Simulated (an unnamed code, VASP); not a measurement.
## BAs in two plane-wave programs

Aim: how closely do two programs agree when they are given the same cell, functional and k mesh? The cell is taken from a series of runs on this material, whose earlier steps may have relaxed, scaled, displaced or heated it; both programs get it as it stands.

Program: the unnamed code. Level of theory: plane waves, with VASP 6.6.1 beside it; HSE06. Results are calculated unless marked as measured.

### 1. The starting structure

The cell holds 2 atoms: 1 B and 1 As. Its edges and angles: a = 3.375 Å, b = 3.375 Å, c = 23.200 Å, α = 90.0°, β = 90.0°, γ = 120.0°. Vacuum lies along c.

As a file:

```cif
data_structure
_symmetry_space_group_name_H-M 'P 1'
_symmetry_Int_Tables_number 1
_cell_length_a 3.3753
_cell_length_b 3.3753
_cell_length_c 23.2000
_cell_angle_alpha 90.000
_cell_angle_beta 90.000
_cell_angle_gamma 120.000
_cell_volume 228.89
loop_
_atom_site_label
_atom_site_type_symbol
_atom_site_fract_x
_atom_site_fract_y
_atom_site_fract_z
_atom_site_occupancy
B1 B 0.33333 0.66667 0.50000 1
As2 As 0.66667 0.33333 0.50000 1
```

### 2. The unnamed code: single point, HSE06

The unnamed code runs on its PAW soft_1 files.

A single point takes one fixed geometry, so differences don't come from the geometry; what else differs is listed under the comparison.

input.yaml reads:

```yaml
crystal:
  lattice:
    - [3.3752564028, 0.0, 0.0]
    - [-1.6876282014, 2.9230577891, 0.0]
    - [0.0, 0.0, 23.2]
  atoms:
    - { symbol: B, position: [0.3333333333, 0.6666666667, 0.5] }
    - { symbol: As, position: [0.6666666667, 0.3333333333, 0.5] }
  periodic: [true, true, false]
kpoints:
  mp_grid: { grid: [6, 6, 1] }
  band_path:
    path: [[0.0, 0.0, 0.0], [0.5, 0.0, 0.0], [0.3333333333, 0.3333333333, 0.0]]
    npoints: 1
hamiltonian:
  xc: hse06
  pseudopotentials: { kind: paw, paw: { folder: soft_1 } }
scf:
  occupations: { method: fixed }
  n_extra_bands: 4
output:
  eigenvalues: true
```

Run with:

```sh
$ dft run input.yaml --threads 8 --pin off --max-ram 17510MiB --backend cpu --events-out ev --progress --plain --runs-dir out
```

Numbers of over 12 decimals in the logs are rounded to 6 here.

Log:

```text
scf.n_extra_bands = 4 over 9 filled bands (N_el = 18.0): the run solves 13 bands
Engine: dft, aarch64-unknown-linux-gnu
Pseudopotentials: kind: paw
Pseudopotential: B, paw, valence charge 3, recommended cutoff 420 eV (normal), soft_1/B.paw
Pseudopotential: As, paw, valence charge 15, recommended cutoff 420 eV (normal), soft_1/As.paw
Functional definition: HSE06
  parameter a = 0.25
  parameter omega = 0.11/bohr
  exchange = pbe_x - a*pbe_x_sr(omega) + a*exact_x_sr(omega)
  correlation = pbe_c
davidson cushion auto → on  (no smearing: the cushion is to keep the highest requested band from converging to the state above it; pin scf.eigensolver.cushion to override)
Crystal: 2 atoms, lattice volume = 228.893 Å³
Basis set: ecut = 420 eV, 4517 PW (Γ)
Bands: 13, of which v1, the nominal top of the filled ones, is band 9 counted from 1 (8 counted from 0)
Symmetry: 12 space group operations
Space group: P-6m2 (ITA 187), of the structure as read, at distance tolerance 6.1e-5 Å
k-points: 7 of 36 (time reversal used)
Non-local potential: B, projectors of the file, l = 0: 2, l = 1: 2, l = 2: 1
Non-local potential: As, projectors of the file, l = 0: 2, l = 1: 2, l = 2: 3, l = 3: 1
PAW form: soft (Blöchl's): semilocal exchange-correlation on the pseudo side does not see the compensation charge
PAW frozen core: B, regenerated for the run's functional, and the local potential with it (the file was generated under x = pbe(κ = 0.804, μ = 0.219515), c = pbe(β = 0.066725))
PAW frozen core: As, regenerated for the run's functional, and the local potential with it (the file was generated under x = pbe(κ = 0.804, μ = 0.219515), c = pbe(β = 0.066725))
PAW one-centre angular grid: B, 110 points (default); XC on 64 Gauss nodes
PAW one-centre angular grid: As, 590 points (default); XC on 64 Gauss nodes
Initial density: superposition of atomic densities (neutral atoms: chi_scale 0, normalization atom)
Initial wavefunctions: pseudopotential atomic-orbital guess
Functional: x = pbe(κ = 0.804, μ = 0.219515), c = pbe(β = 0.066725), warm-up for x = pbe(κ = 0.804, μ = 0.219515) + 0.25 (exact − pbe) at short range (hse, ω = 0.207870 Å⁻¹), c = pbe(β = 0.066725); HSE06 as pw.x's `hse` composes it (authors' and Libxc's form: `xc: wpbeh`)
iter 1 solved again at ethr=1.37e-2 eV; its pass at ethr=1.00e-1 eV (dr2=2.47e0 eV) is discarded
SCF iter   1: F=—  HF=-5011.985947 eV  |F-HF|=—  |Δ(HF+E_count)|=         —  Δρ=2.76e-2  dr2=2.50e0  ethr=1.37e-2  ⟨swp⟩=6.6  Hψ=581  notcnv=0
preconditioner: auto → none  [insulator: Δε(μ)=0.198 eV  Ē_g=11.658 eV  n_scr=12 (ndim 8)  ℏωp=6.9 eV  f_vac=0.787]
SCF iter   2: F=—  HF=-5011.466193 eV  |F-HF|=—  |Δ(HF+E_count)|=   5.20e-1  Δρ=1.39e-2  dr2=5.14e-1  ethr=1.37e-2  ⟨swp⟩=4.4  Hψ=262  notcnv=0  defer=2
iter 3 solved again at ethr=2.60e-4 eV; its pass at ethr=2.86e-3 eV (dr2=4.69e-2 eV) is discarded
SCF iter   3: F=—  HF=-5011.338272 eV  |F-HF|=—  |Δ(HF+E_count)|=   1.28e-1  Δρ=5.64e-3  dr2=4.63e-2  ethr=2.60e-4  ⟨swp⟩=3.6  Hψ=469  notcnv=0  defer=3
SCF iter   4: F=—  HF=-5011.334210 eV  |F-HF|=—  |Δ(HF+E_count)|=   4.06e-3  Δρ=8.85e-4  dr2=1.68e-3  ethr=2.57e-4  ⟨swp⟩=3.4  Hψ=229  notcnv=0  defer=3
SCF iter   5: F=—  HF=-5011.334119 eV  |F-HF|=—  |Δ(HF+E_count)|=   9.09e-5  Δρ=1.96e-4  dr2=7.78e-5  ethr=9.36e-6  ⟨swp⟩=4.6  Hψ=283  notcnv=0  defer=6
SCF iter   6: F=-5011.334123 eV  HF=-5011.334134 eV  |F-HF|=1.15e-5  |Δ(HF+E_count)|=   1.52e-5  Δρ=7.53e-5  dr2=1.55e-5  ethr=4.32e-7  ⟨swp⟩=4.7  Hψ=361  notcnv=0  defer=3
SCF 1 stopped early in 6 iterations: F = -5011.334123 eV  dr2 = 1.55e-5
  greatest PAW one-centre occupation: 0.999 electrons in one spin orbital (limit 2), on the As atom at site 1 (counted from 0), in its partial waves of l = 2
Initial density: handed on by an earlier stage of this run
Initial wavefunctions: those handed on with the density
Functional: x = pbe(κ = 0.804, μ = 0.219515) + 0.25 (exact − pbe) at short range (hse, ω = 0.207870 Å⁻¹), c = pbe(β = 0.066725); HSE06 as pw.x's `hse` composes it (authors' and Libxc's form: `xc: wpbeh`)
Exchange kernel: α = 0.2500, screened, ω = 0.2079 Å⁻¹, Wigner–Seitz truncation, v(0) = 1045.5212 eV·Å³, q-mesh 6×6×1, nearest image of the exchange supercell L = 20.25 Å, pair-density grid 18×18×100, without the augmentation charges, whose exchange is taken in its separable form by FFT convolution over the k-point mesh (sized by the pseudopotential files, 20×20×160 at the most), smooth part of the exact exchange by density-matrix convolution
Frozen-core exchange: fock
SCF iter   1: F=—  HF=-5012.612309 eV  |F-HF|=—  |Δ(HF+E_count)|=         —  Δρ=2.57e-3  dr2=1.49e-2  ethr=8.64e-7  ⟨swp⟩=14.6  Hψ=649  notcnv=1
preconditioner: auto → none  [insulator: Δε(μ)=1.206 eV  Ē_g=12.321 eV  n_scr=12 (ndim 8)  ℏωp=6.9 eV  f_vac=0.802]
SCF iter   2: F=—  HF=-5012.601930 eV  |F-HF|=—  |Δ(HF+E_count)|=   1.04e-2  Δρ=1.01e-3  dr2=1.54e-3  ethr=8.64e-7  ⟨swp⟩=5.3  Hψ=412  notcnv=0
SCF iter   3: F=—  HF=-5012.606191 eV  |F-HF|=—  |Δ(HF+E_count)|=   4.26e-3  Δρ=4.64e-4  dr2=4.14e-4  ethr=8.64e-7  ⟨swp⟩=5.1  Hψ=394  notcnv=0  defer=1
SCF iter   4: F=—  HF=-5012.606037 eV  |F-HF|=—  |Δ(HF+E_count)|=   1.54e-4  Δρ=9.73e-5  dr2=5.76e-5  ethr=8.64e-7  ⟨swp⟩=3.3  Hψ=292  notcnv=0  defer=1
SCF iter   5: F=—  HF=-5012.606157 eV  |F-HF|=—  |Δ(HF+E_count)|=   1.20e-4  Δρ=7.89e-5  dr2=2.37e-5  ethr=1.30e-7  ⟨swp⟩=4.6  Hψ=284  notcnv=0  defer=1
SCF iter   6: F=-5012.606152 eV  HF=-5012.606152 eV  |F-HF|=1.64e-8  |Δ(HF+E_count)|=   5.53e-6  Δρ=4.76e-6  dr2=9.39e-7  ethr=9.99e-8  ⟨swp⟩=3.1  Hψ=233  notcnv=0
SCF 2 stopped early in 6 iterations: F = -5012.606152 eV  dr2 = 9.39e-7
hybrid outer 1: dexx = +5.537e-3 eV, tail = 3.39e-5 eV
Exchange kernel: α = 0.2500, screened, ω = 0.2079 Å⁻¹, Wigner–Seitz truncation, v(0) = 1045.5212 eV·Å³, q-mesh 6×6×1, nearest image of the exchange supercell L = 20.25 Å, pair-density grid 18×18×100, without the augmentation charges, whose exchange is taken in its separable form by FFT convolution over the k-point mesh (sized by the pseudopotential files, 20×20×160 at the most), smooth part of the exact exchange by density-matrix convolution
Frozen-core exchange: fock
SCF iter   1: F=—  HF=-5012.606377 eV  |F-HF|=—  |Δ(HF+E_count)|=         —  Δρ=2.16e-5  dr2=7.28e-7  ethr=9.42e-7  ⟨swp⟩=2.9  Hψ=217  notcnv=0
preconditioner: auto → none  [insulator: Δε(μ)=1.165 eV  Ē_g=12.358 eV  n_scr=12 (ndim 8)  ℏωp=6.9 eV  f_vac=0.802]
SCF iter   2: F=—  HF=-5012.606377 eV  |F-HF|=—  |Δ(HF+E_count)|=   9.81e-7  Δρ=1.09e-5  dr2=3.17e-7  ethr=3.39e-9  ⟨swp⟩=5.0  Hψ=385  notcnv=0  defer=1
iter 3 solved again at ethr=3.22e-11 eV; its pass at ethr=1.10e-9 eV (dr2=5.79e-9 eV) is discarded
SCF iter   3: F=—  HF=-5012.606377 eV  |F-HF|=—  |Δ(HF+E_count)|=   6.71e-8  Δρ=1.48e-6  dr2=1.18e-7  ethr=3.22e-11  ⟨swp⟩=4.4  Hψ=537  notcnv=0  defer=1
eigensolver tolerance schedule: the retry pair's looser diagonalisation over-reported the residual by 0.12 of it (diagonalisation noise at 0.12 of the residual, at the tolerance the schedule requests for it); recorded, not acted on — ethr = c·dr2/N_el stays at c = 1.0e-1
SCF iter   4: F=-5012.606378 eV  HF=-5012.606378 eV  |F-HF|=1.47e-8  |Δ(HF+E_count)|=   5.96e-7  Δρ=4.20e-6  dr2=4.36e-8  ethr=2.87e-11  ⟨swp⟩=6.3  Hψ=412  notcnv=0  defer=2
SCF 3 converged in 4 iterations: F = -5012.606378 eV  dr2 = 4.36e-8
hybrid outer 2: dexx = +8.147e-7 eV, tail = 1.03e-7 eV, Δε = 2.49e-3 eV (about 2.22e-4 eV left of the loop's levels)
NSCF: frozen V_eff on 3 k-points
hybrid SCF converged: 2 outer / 10 inner (+6 warm-up), last move |dexx| = 8.15e-7 eV, tail = 1.03e-7 eV
Stability not checked: this state was not tested for a lower state beside it, because the functional holds exact exchange (a hybrid, or Hartree-Fock), whose exchange loop this test does not read (fock_operator; see scf.lower_state_search)
Free energy (F): -5012.606378 eV
Frozen-core exchange: fock
Harris-Foulkes:  -5012.606378 eV  (|F-HF|=1.47e-8)
Internal energy: -5012.606378 eV  (E = F + TS)
E sigma→0 (E₀):  -5012.606378 eV
Fermi energy:    -5.206599 eV
--- Per-component energies (eV) ---
  E_band       = -539.450035
  E_kinetic    = 143.393987
  E_local      = -17561.673194  (includes V_loc(G=0)·N_el)
  E_nonlocal   = -385.855105
  E_hartree    = 8768.442333
  E_xc         = -82.728951
  E_vxc        = -89.029666  (∫ρ·V_xc dr)
  E_exx        = -66.303195  (= α·E_x^exact, valence–valence)
  E_paw        = -2044.396353  (= ΣΔE_a)
  E_vpaw       = -50.564595  (= ΣTr[D̂ρ^β])
  E_aug_tail   = 0.000000  (compensation charges beyond the density's cutoff)
  E_ewald      = 6217.286893
  E_core_change = -0.772793  (= ΣΔE_core)
  E_smearing   = -0.000000  (= −TS)
  E_closure    = -0.000000  (closes the sum)
  Σ components = -5012.606378   (vs F -5012.606378, Δ=-9.09e-13)
--- Band table (eV; the first three rows and the last of 7) ---
  k-point 0: bands = [... 5 lower, -20.6341, -9.7303, -7.1099, -7.1099, -1.1308, -0.4075, -0.1766, 0.4282]
  k-point 1: bands = [... 5 lower, -20.2063, -9.2683, -9.2284, -7.8599, -0.7599, -0.6056, 0.3001, 1.0274]
  k-point 2: bands = [... 5 lower, -19.0042, -12.6120, -8.9356, -7.7969, -1.6589, -1.2000, 0.7918, 1.7539]
  k-point 6: bands = [... 5 lower, -17.3003, -14.2154, -11.9658, -5.2066, -4.0410, 1.7862, 2.4500, 3.9914]
  the weakly bound empty levels are not read free of the cell's end (exact_exchange)
```

It took 17 s on 8 threads of Arm Neoverse V1, shared host; peak memory 2.4 GiB.

### 3. VASP: single point, HSE06

The same cell, functional and mesh now go to VASP, with its own data sets.

Lines of VASP's logs that name or quote its potential files are left out.

The run reads the wave functions of an earlier VASP run, which isn't shown here.

INCAR reads:

```
SYSTEM = BAs
PREC = Accurate
ENCUT = 420
EDIFF = 1E-06
NELM = 100
ISMEAR = 0
SIGMA = 0.01
LREAL = .FALSE.
ALGO = Normal
LHFCALC = .TRUE.
AEXX = 0.25
GGA = PE
HFSCREEN = 0.208
LASPH = .TRUE.
NBANDS = 10
PRECFOCK = Fast
LORBIT = 11
LWAVE = .FALSE.
LCHARG = .FALSE.
KPAR = 4
NCORE = 2
ISIF = 2
LDIPOL = .TRUE.
IDIPOL = 3
DIPOL = 0.5 0.5 0.5
LVHAR = .TRUE.
```

POSCAR reads:

```
BAs
1.0
    3.3752564028      0.0000000000      0.0000000000
   -1.6876282014      2.9230577891      0.0000000000
    0.0000000000      0.0000000000     23.2000000000
B As
1 1
Direct
    0.3333333333      0.6666666667      0.5000000000
    0.6666666667      0.3333333333      0.5000000000
```

KPOINTS reads:

```
Automatic mesh
0
Gamma
6 6 1
0 0 0
```

PAW data sets: B and As (PBE family, release 64).

Run with:

```sh
$ mpirun -np 8 vasp_std
```

Log:

```text
[banner, memory and clock lines left out]
running    8 mpi-ranks, on    1 nodes
 distrk:  each k-point on    2 cores,    4 groups
 distr:  one band on    2 cores,    1 groups

 POSCAR found type information on POSCAR B As
 POSCAR found :  2 types and       2 ions
 LDA part: xc-table for (Slater+PW92), standard interpolation
 found WAVECAR, reading the header
 POSCAR, INCAR and KPOINTS ok, starting setup
 FFT: planning ... GRIDC
 FFT: planning ... GRID_SOFT
 FFT: planning ... GRID
 reading WAVECAR
 the WAVECAR file was read successfully
 initial charge from wavefunction
 entering main loop
       N       E                     dE             d eps       ncg     rms          rms(c)
DAV:   1    -0.123603429399E+02   -0.12360E+02   -0.50083E-01   160   0.492E+00    0.260E+00
DAV:   2    -0.123619201434E+02   -0.15772E-02   -0.12270E-02   158   0.592E-01    0.172E+00
DAV:   3    -0.123604254189E+02    0.14947E-02   -0.29687E-03   170   0.264E-01    0.102E+00
DAV:   4    -0.123601991536E+02    0.22627E-03   -0.85837E-04   188   0.128E-01    0.600E-01
DAV:   5    -0.123601114400E+02    0.87714E-04   -0.69670E-05   188   0.414E-02    0.346E-01
DAV:   6    -0.123600718946E+02    0.39545E-04   -0.27593E-05   166   0.264E-02    0.193E-01
DAV:   7    -0.123600639103E+02    0.79844E-05   -0.12790E-05   154   0.165E-02    0.107E-01
DAV:   8    -0.123600647496E+02   -0.83935E-06   -0.26481E-06   162   0.855E-03
   1 F= -.12360065E+02 E0= -.12360065E+02  d E =-.694769E-16
```

Parts of OUTCAR (step 3):

```text
ion  position               nearest neighbor table
   1  0.333  0.667  0.500-   2 1.95   2 1.95   2 1.95
   2  0.667  0.333  0.500-   1 1.95   1 1.95   1 1.95

  LATTYP: Found a hexagonal cell.
 ALAT       =     3.3752564028
 C/A-ratio  =     6.8735518821

 Subroutine GETGRP returns: Found 12 space group operations
 (whereof 12 operations were pure point group operations)

The static configuration has the point symmetry D_3h.

 Found      7 irreducible k-points:

   k-points           NKPTS =      7   k-points in BZ     NKDIM =     36   number of bands    NBANDS=     10

   dimension x,y,z NGX =    24 NGY =   24 NGZ =  160
   dimension x,y,z NGXF=    48 NGYF=   48 NGZF=  320

   ENCUT  =  420.0 eV  30.87 Ry    5.56 a.u.   5.64  5.64 38.77*2*pi/ulx,y,z

   NELECT =       8.0000    total number of electrons

 k-points in reciprocal lattice and weights: Automatic mesh
   0.00000000  0.00000000  0.00000000       0.028
   0.16666667 -0.00000000  0.00000000       0.167
   0.33333333 -0.00000000  0.00000000       0.167
   0.50000000 -0.00000000  0.00000000       0.083
   0.16666667  0.16666667  0.00000000       0.167
   0.33333333  0.16666667  0.00000000       0.333
   0.33333333  0.33333333  0.00000000       0.056

  exchange ACFDT corr.  =         0.00000000  see jH, gK, PRB 81, 115126

 dipolmoment           0.000000      0.000000      0.000001 electrons x Angstroem

 average (electrostatic) potential at core
       1 -33.9665       2 -54.5071

 E-fermi :  -3.8633

 k-point     1 :       0.0000    0.0000    0.0000
  band No.  band energies     occupation
      1     -19.3586      2.00000
      2      -8.4333      2.00000
      3      -5.8193      2.00000
      4      -5.8193      2.00000
      5       0.1975      0.00000
      6       0.8838      0.00000
      7       1.2100      0.00000
      8       1.4192      0.00000
      9       1.7013      0.00000
    ...

 k-point     2 :       0.1667   -0.0000    0.0000
  band No.  band energies     occupation
      1     -18.9297      2.00000
      2      -7.9759      2.00000
      3      -7.9321      2.00000
      4      -6.5672      2.00000
      5       0.5292      0.00000
      6       0.7168      0.00000
      7       1.6857      0.00000
      8       1.9050      0.00000
      9       2.5904      0.00000
    ...

 k-point     3 :       0.3333   -0.0000    0.0000
  band No.  band energies     occupation
      1     -17.7260      2.00000
      2     -11.3181      2.00000
      3      -7.6400      2.00000
      4      -6.5023      2.00000
      5      -0.3735      0.00000
      6       0.0874      0.00000
      7       2.1187      0.00000
      8       3.1379      0.00000
      9       3.3695      0.00000
    ...

  Total       -0.3704056     -0.3704056     -0.0328359      0.0000000      0.0000000      0.0000000
  in kB       -2.5927218     -2.5927218     -0.2298412      0.0000000      0.0000000      0.0000000
  external PRESSURE =      -1.8050949 kB  Pullay stress =       0.0000000 kB

  energy-cutoff  :      420.00
  volume of cell :      228.89
      direct lattice vectors                 reciprocal lattice vectors
     3.375256403  0.000000000  0.000000000     0.296273788  0.171053751  0.000000000
    -1.687628201  2.923057789  0.000000000     0.000000000  0.342107503  0.000000000
     0.000000000  0.000000000 23.200000000     0.000000000  0.000000000  0.043103448

 POSITION                                       TOTAL-FORCE (eV/Angst)
 -----------------------------------------------------------------------------------
     -0.00000      1.94871     11.60000        -0.000000      0.000000      0.000000
      1.68763      0.97435     11.60000         0.000000      0.000000      0.000000
 -----------------------------------------------------------------------------------
    total drift:                                0.000000      0.000000      0.000090

  FREE ENERGIE OF THE ION-ELECTRON SYSTEM (eV)
  ---------------------------------------------------
  free  energy   TOTEN  =       -12.3600647496 eV

  energy  without entropy=      -12.3600647496  energy(sigma->0) =      -12.36006475

 vacuum level on the upper side and lower side of the slab         1.271         1.271

 total charge
# of ion       s       p       d       tot
------------------------------------------
    1        0.685   1.144   0.000   1.829
    2        1.180   1.760   0.075   3.014
--------------------------------------------------
tot          1.864   2.904   0.075   4.843

[... 3 further parts left out ...]
```

The k-mesh is coarse for exact exchange; levels may shift by about 0.1 eV on a finer one.

### 4. Differences

Known differences besides the potentials themselves: exact exchange at q = 0 is treated differently, which shows on coarse meshes; VASP keeps PBE cores, the unnamed code makes them for the functional; fixed occupations in the unnamed code, narrow Gaussian smearing in VASP; the unnamed code cuts the interaction across the vacuum, VASP repeats the sheet with a dipole correction (LDIPOL); the data sets hold 18 valence electrons in the unnamed code (on its PAW soft_1 files) and 8 in VASP; VASP takes a coarser grid for exact exchange (PRECFOCK = Fast). Total energies have different zeros and are not compared.

The two programs side by side:

| quantity | unnamed code | VASP | difference |
| --- | --- | --- | --- |
| gap on the k mesh (eV) | 1.166 | 1.170 | -0.005 |

A gap on the mesh is an upper bound, since the band edges may lie between its points. Where the cell holds vacuum, a pressure given here is an average over it and none of the material.

### 5. Summary of results

| Quantity | Value |
| --- | --- |
| difference in gap on the k mesh (single point, HSE06) | -0.0046 eV |

What this shows: The difference in gap on the k mesh is -0.0046 eV (single point, HSE06), within the 0.08 eV picked in this series as the mark of a large difference. The data sets hold unlike numbers of valence electrons (18 in the unnamed code and 8 in VASP), so part of the differences may come from the potentials. Such differences can come from data sets, numerical settings and the points named under the comparisons, not from the functional's error against experiment.

[Lines on the potential files, build, host, timing and source positions are cut from VASP's logs without a mark.]

[Logs are printed without paths, hosts, clocks, repeated set-up lines and the standing remarks that a program may print on its own settings, such as how far it seeks lower states.]

[Hosts, paths, dates, database ids (printed as entryN), source tags and the programs' standing remarks are cut or masked in the printed files.]

[VASP runs that did not converge can be left out without a line of their own.]
